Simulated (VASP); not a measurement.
These are PBE GGA, VASP's PBE PAW potentials (set 64) (plane waves; VASP) values and carry that method's errors.

A VASP calculation is set up with these files.

KPOINTS:
```
Automatic mesh
0
Gamma
6 6 6
0 0 0
```

INCAR:
```
LREAL = .FALSE.
ALGO = Exact
NBANDS = 120
LOPTICS = .TRUE.
ISMEAR = 0
LASPH = .TRUE.
SIGMA = 0.01   ! width (eV)
LWAVE = .TRUE.
SYSTEM = SrTe
PREC = Normal
GGA = PE
LCHARG = .FALSE.
EDIFF = 1E-8
ENCUT = 500
NELM = 1
```

File POSCAR:
```
SrTe
6.660
  0.0000000000   0.5000000000   0.5000000000
  0.5000000000   0.0000000000   0.5000000000
  0.5000000000   0.5000000000   0.0000000000
Sr Te
1 1
Cart
  0.0000000000   0.0000000000   0.0000000000
  0.5000000000   0.5000000000   0.5000000000
```

POTCAR, in this order: Sr_sv_GW Te_GW (PBE.64 set). Program: vasp_std. Read from the step before: WAVECAR.

The run wrote:

**OUTCAR**
```
 ion  position               nearest neighbor table
   1  0.000  0.000  0.000-   2 3.33   2 3.33   2 3.33   2 3.33   2 3.33   2 3.33
   2  0.500  0.500  0.500-   1 3.33   1 3.33   1 3.33   1 3.33   1 3.33   1 3.33
  LATTYP: Found a face centered cubic cell.
 ALAT       =     6.6600000000
 Subroutine PRICEL returns:
 Original cell was already a primitive cell.
 Subroutine GETGRP returns: Found 48 space group operations
The static configuration has the point symmetry O_h .
The dynamic configuration has the point symmetry O_h .
 Subroutine INISYM returns: Found 48 space group operations
 Subroutine IBZKPT returns following result:
 Found     16 irreducible k-points:

 Following reciprocal coordinates:
            Coordinates               Weight
  0.000000  0.000000  0.000000      1.000000
  0.166667  0.000000  0.000000      8.000000
  0.333333  0.000000  0.000000      8.000000
  0.500000  0.000000  0.000000      4.000000
  0.166667  0.166667  0.000000      6.000000
  0.333333  0.166667  0.000000     24.000000
  0.500000  0.166667  0.000000     24.000000
 -0.333333  0.166667  0.000000     24.000000
 -0.166667  0.166667  0.000000     12.000000
  0.333333  0.333333  0.000000      6.000000
  0.500000  0.333333  0.000000     24.000000
 -0.333333  0.333333  0.000000     12.000000
  0.500000  0.500000  0.000000      3.000000
  0.500000  0.333333  0.166667     24.000000
 -0.333333  0.333333  0.166667     24.000000
 -0.333333  0.500000  0.166667     12.000000
   k-points           NKPTS =     16   k-points in BZ     NKDIM =     16   number of bands    NBANDS=    120
   number of dos      NEDOS =    301   number of ions     NIONS =      2
   total plane-waves  NPLWV =  21952
   dimension x,y,z NGX =    28 NGY =   28 NGZ =   28
   dimension x,y,z NGXF=    56 NGYF=   56 NGZF=   56
   ions per type =               1   1
   PREC   = normal    normal or accurate (medium, high low for compatibility)
   ISTART =      1    job   : 0-new  1-cont  2-samecut
   ICHARG =      0    charge: 1-file 2-atom 10-const
   ISPIN  =      1    spin polarized calculation?
   LNONCOLLINEAR =      F non collinear calculations
   LSORBIT =      F    spin-orbit coupling
   INIWAV =      1    electr: 0-lowe 1-rand  2-diag
   ENCUT  =  500.0 eV  36.75 Ry    6.06 a.u.   8.59  8.59  8.59*2*pi/ulx,y,z
   NELM   =      1;   NELMIN=  2; NELMDL=  0     # of ELM steps
   EDIFF  = 0.1E-07   stopping-criterion for ELM
   LREAL  =      F    real-space projection
   NLSPLINE    = F    spline interpolate recip. space projectors
   LMAXMIX     =    2 max onsite mixed and CHGCAR
   VOSKOWN=      0    Vosko Wilk Nusair interpolation
   EDIFFG = 0.1E-06   stopping-criterion for IOM
   NSW    =      0    number of steps for IOM
   NBLOCK =      1;   KBLOCK =      1    inner block; outer block
   IBRION =     -1    ionic relax: 0-MD 1-quasi-New 2-CG
   NFREE  =      0    steps in history (QN), initial steepest desc. (CG)
   ISIF   =      2    stress and relaxation
   ISYM   =      2    0-nonsym 1-usesym 2-fastsym
   TEIN   =    0.0    initial temperature
   TEBEG  =    0.0;   TEEND  =   0.0 temperature during run
   SMASS  =  -3.00    Nose mass-parameter (am)
   PSTRESS=    0.0 pullay stress
   NELECT =      16.0000    total number of electrons
   EFERMI =   0.00;   METHOD = LEGACY
   ISMEAR =     0;   SIGMA  =   0.01  broadening in eV -4-tet -1-fermi 0-gaus
   IALGO  =     90    algorithm
   LDIAG  =      T    sub-space diagonalisation (order eigenvalues)
   IMIX   =      4    mixing-type and parameters
     AMIX     =   0.40;   BMIX     =  1.00
     AMIX_MAG =   1.60;   BMIX_MAG =  1.00
     AMIN     =   0.10
   GGA     = PE    functional components
   VOSKOWN =     0    Vosko Wilk Nusair interpolation
   LHFCALC =     F    Hartree Fock is set to
...
```

OSZICAR:
```
       N       E                     dE             d eps       ncg     rms          rms(c)
DIA:   1    -0.129903796291E+02   -0.12990E+02    0.00000E+00     0   0.000E+00
   1 F= -.12990380E+02 E0= -.12990380E+02  d E =-.249986E-58
 imaginary and real dielectric function
```

File OUTCAR:
```
 val. band max:        3.5557583221   @ k =   0.0000   0.0000   0.0000

 cond. band min:       5.2645966406   @ k =   0.5000   0.5000   0.0000



 k-point     1 :       0.0000    0.0000    0.0000
  band No.  band energies     occupation
      1     -31.0731      2.00000
      2     -13.0615      2.00000
      3     -13.0615      2.00000
      4     -13.0615      2.00000
      5      -6.4157      2.00000
      6       3.5558      2.00000
      7       3.5558      2.00000
      8       3.5558      2.00000
      9       6.4152      0.00000
     10       6.8456      0.00000
     11       6.8456      0.00000
     12       6.8456      0.00000
     13       7.4963      0.00000
     14       7.4963      0.00000
     15      11.0159      0.00000
     16      15.4512      0.00000
     17      15.4512      0.00000
     18      15.4512      0.00000
     19      15.7839      0.00000
     20      15.7839      0.00000
     21      15.7839      0.00000
     22      18.8247      0.00000
     23      18.8247      0.00000
     24      20.3510      0.00000
     25      22.2788      0.00000
     26      22.2788      0.00000
     27      22.2788      0.00000
     28      24.2390      0.00000
     29      24.2390      0.00000
     30      24.2390      0.00000
     31      25.3673      0.00000
     32      25.3673      0.00000
     33      28.0562      0.00000
     34      28.0562      0.00000
     35      28.0562      0.00000
     36      29.4594      0.00000
     37      29.4594      0.00000
     38      29.4594      0.00000
     39      30.4909      0.00000
     40      30.4909      0.00000
     41      30.4910      0.00000
     42      31.0370      0.00000
     43      32.0911      0.00000
     44      33.0505      0.00000
     45      34.0930      0.00000
     46      34.0930      0.00000
     47      34.0930      0.00000
     48      35.9697      0.00000
     49      35.9697      0.00000
     50      35.9697      0.00000
     51      36.0894      0.00000
     52      36.0894      0.00000
...
```

The density is held fixed in this step, so its total energy and stress have no physical meaning. Unless said otherwise, spin-orbit coupling is left out, though it shifts the bands of the heavy elements here.

The compound is SrTe in the rock salt structure. The cell was not relaxed at this level.
